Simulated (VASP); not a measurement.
All values below come from LDA (Ceperley-Alder, Perdew-Zunger), VASP's LDA PAW potentials (set 64) (plane waves; VASP 6.6.1).

A VASP calculation is set up with these files.

**INCAR**
```
SYSTEM  =  AlFeF5
PREC  =  Accurate; ENCUT  =  400; LREAL  =  .FALSE.
LASPH  =  .TRUE.
EDIFF  =  1E-6; NELM  =  100; ALGO  =  Normal
LMAXMIX  =  4
ISMEAR  =  -1; SIGMA  =  0.05
ISPIN  =  2
ISIF  =  2
LWAVE  =  .FALSE.; LCHARG  =  .FALSE.; LORBIT  =  11
```

### KPOINTS
```
Automatic mesh
0
Gamma
4 4 4
0 0 0
```

File POSCAR:
```
AlFeF5
5.1529140
 -0.3449242506   0.5988921996   0.7227415400
  0.3449242506  -0.5988921996   0.7227415400
  0.3449242506   0.5988921996  -0.7227415400
Al Fe F
1 1 5
Direct
  0.5000000000   0.5000000000   0.0000000000
  0.0000000000   0.0000000000   0.0000000000
  0.7941000000   0.5000000000   0.2941000000
  0.2059000000   0.5000000000   0.7059000000
  0.2595700000   0.2595700000   0.0000000000
  0.7404300000   0.7404300000   0.0000000000
  0.5000000000   0.0000000000   0.5000000000
```

POTCAR, in this order: Al Fe F (LDA.64 set). Program: vasp_std. The INCAR's line for the spin-polarised start is left out here.

The run wrote:

OUTCAR:
```
 ion  position               nearest neighbor table
   1  0.500  0.500  0.000-   7 1.78   7 1.78   5 1.79   6 1.79   3 1.82   4 1.82
   2  0.000  0.000  0.000-   5 1.93   6 1.93   4 2.18   3 2.18   4 2.18   3 2.18
   3  0.794  0.500  0.294-   1 1.82   2 2.18   2 2.18
   4  0.206  0.500  0.706-   1 1.82   2 2.18   2 2.18
   5  0.260  0.260  0.000-   1 1.79   2 1.93
   6  0.740  0.740  0.000-   1 1.79   2 1.93
   7  0.500  0.000  0.500-   1 1.78   1 1.78
  LATTYP: Found a body centered orthorhombic cell.
 ALAT       =     3.5547300000
 B/A-ratio  =     1.7363006473
 C/A-ratio  =     2.0953630796
 Subroutine PRICEL returns:
 Original cell was already a primitive cell.
 Subroutine GETGRP returns: Found  8 space group operations
The static configuration has the point symmetry D_2h.
The dynamic configuration has the point symmetry D_2h.
The overall configuration has the point symmetry D_2h.
 Subroutine INISYM returns: Found  8 space group operations
 Subroutine IBZKPT returns following result:
 Found     18 irreducible k-points:

 Following reciprocal coordinates:
            Coordinates               Weight
  0.000000  0.000000  0.000000      1.000000
...
```

OSZICAR:
```
       N       E                     dE             d eps       ncg     rms          rms(c)
DAV:   1     0.443044882560E+03    0.44304E+03   -0.21123E+04  2088   0.135E+03
DAV:   2    -0.527187827324E+01   -0.44832E+03   -0.42179E+03  2525   0.390E+02
DAV:   3    -0.477200821361E+02   -0.42448E+02   -0.41952E+02  2431   0.142E+02
DAV:   4    -0.488502613172E+02   -0.11302E+01   -0.11268E+01  2446   0.255E+01
DAV:   5    -0.488861787226E+02   -0.35917E-01   -0.35908E-01  2541   0.457E+00    0.172E+01
DAV:   6    -0.450648614616E+02    0.38213E+01   -0.29347E+01  2991   0.487E+01    0.197E+01
DAV:   7    -0.447671901760E+02    0.29767E+00   -0.15745E+00  2765   0.188E+01    0.105E+01
DAV:   8    -0.446640650269E+02    0.10313E+00   -0.19854E-01  2996   0.413E+00    0.560E+00
DAV:   9    -0.446474586761E+02    0.16606E-01   -0.65685E-02  2794   0.209E+00    0.218E+00
DAV:  10    -0.446569358410E+02   -0.94772E-02   -0.23681E-02  2873   0.802E-01    0.260E+00
DAV:  11    -0.447029392473E+02   -0.46003E-01   -0.29303E-02  2797   0.166E+00    0.455E+00
DAV:  12    -0.446254147959E+02    0.77524E-01   -0.43593E-01  2822   0.251E+00    0.643E-01
DAV:  13    -0.446290063577E+02   -0.35916E-02   -0.68494E-03  3033   0.661E-01    0.576E-01
DAV:  14    -0.446287823509E+02    0.22401E-03   -0.18471E-03  3019   0.388E-01    0.253E-01
DAV:  15    -0.446285330637E+02    0.24929E-03   -0.31117E-04  3021   0.192E-01    0.832E-02
DAV:  16    -0.446285245131E+02    0.85506E-05   -0.71034E-05  3137   0.690E-02    0.310E-02
DAV:  17    -0.446285280098E+02   -0.34967E-05   -0.59881E-06  2708   0.241E-02    0.971E-03
DAV:  18    -0.446285282843E+02   -0.27451E-06   -0.93830E-07  1394   0.901E-03
   1 F= -.44628528E+02 E0= -.44606545E+02  d E =-.439668E-01  mag=     4.0000
```

### OUTCAR
```
------------------------ aborting loop because EDIFF is reached ----------------------------------------
  FORCE on cell =-STRESS in cart. coord.  units (eV):
  Direction    XX          YY          ZZ          XY          YZ          ZX
  --------------------------------------------------------------------------------------
  Total       -7.8769631     -7.2502033     -8.0569047      0.0000000      0.0000000      0.0000000
  in kB     -154.4526337   -142.1630362   -157.9809533      0.0000000      0.0000000      0.0000000
  external PRESSURE =    -151.5322078 kB  Pullay stress =       0.0000000 kB
  volume of cell :       81.71
      direct lattice vectors                 reciprocal lattice vectors
    -1.777365000  3.086040000  3.724225000     0.000000000  0.162019935  0.134256120
     1.777365000 -3.086040000  3.724225000     0.281315318  0.000000000  0.134256120
     1.777365000  3.086040000 -3.724225000     0.281315318  0.162019935  0.000000000
 POSITION                                       TOTAL-FORCE (eV/Angst)
 -----------------------------------------------------------------------------------
      0.00000      0.00000      3.72423         0.000000      0.000000      0.000000
      0.00000      0.00000      0.00000         0.000000      0.000000      0.000000
     -0.00000      1.81521      3.72422         0.000000      0.176251      0.000000
      1.77737      1.27083      0.00000         0.000000     -0.176251      0.000000
      0.00000      0.00000      1.93339         0.000000      0.000000     -0.267561
      0.00000      0.00000      5.51506        -0.000000      0.000000      0.267561
      0.00000      3.08604      0.00000         0.000000      0.000000     -0.000000
 -----------------------------------------------------------------------------------
    total drift:                                0.000000      0.000000     -0.000000
  FREE ENERGIE OF THE ION-ELECTRON SYSTEM (eV)
  ---------------------------------------------------
  free  energy   TOTEN  =       -44.6285282843 eV

  energy  without entropy=      -44.5845615045  energy(sigma->0) =      -44.60654489

 total charge

# of ion       s       p       d       tot
------------------------------------------
    1        0.292   0.406   0.000   0.698
    2        0.244   0.304   6.055   6.602
    3        1.758   4.394   0.000   6.152
    4        1.758   4.394   0.000   6.152
    5        1.756   4.416   0.000   6.172
    6        1.756   4.416   0.000   6.172
    7        1.757   4.468   0.000   6.225
--------------------------------------------------
tot          9.321  22.797   6.055  38.173

 magnetization (x)

# of ion       s       p       d       tot
------------------------------------------
    1        0.003   0.004   0.000   0.007
    2        0.015   0.012   3.606   3.633
    3        0.005   0.056   0.000   0.061
    4        0.005   0.056   0.000   0.061
    5        0.003   0.055   0.000   0.058
    6        0.003   0.055   0.000   0.058
    7        0.000   0.004   0.000   0.004
--------------------------------------------------
tot          0.035   0.241   3.606   3.882
```
(Selected blocks of OUTCAR.)

At this cut-off the stress carries a Pulay error, which pulls relaxed volumes low. The run has a spin-polarised start. Other spin orders were not tried in this run.

The structure comes from a computed database's AlFeF5 entry (Immm); how it stands against other phases isn't given here. The cell was not relaxed at this level. The k-mesh is coarse (spacing up to 0.51 per Å, 2π included), so the numbers may not be converged in it. The run is one of a series of settings (GGA removed, POTCAR Al Fe F (LDA.64 set) against the base run), some of them coarse on purpose.
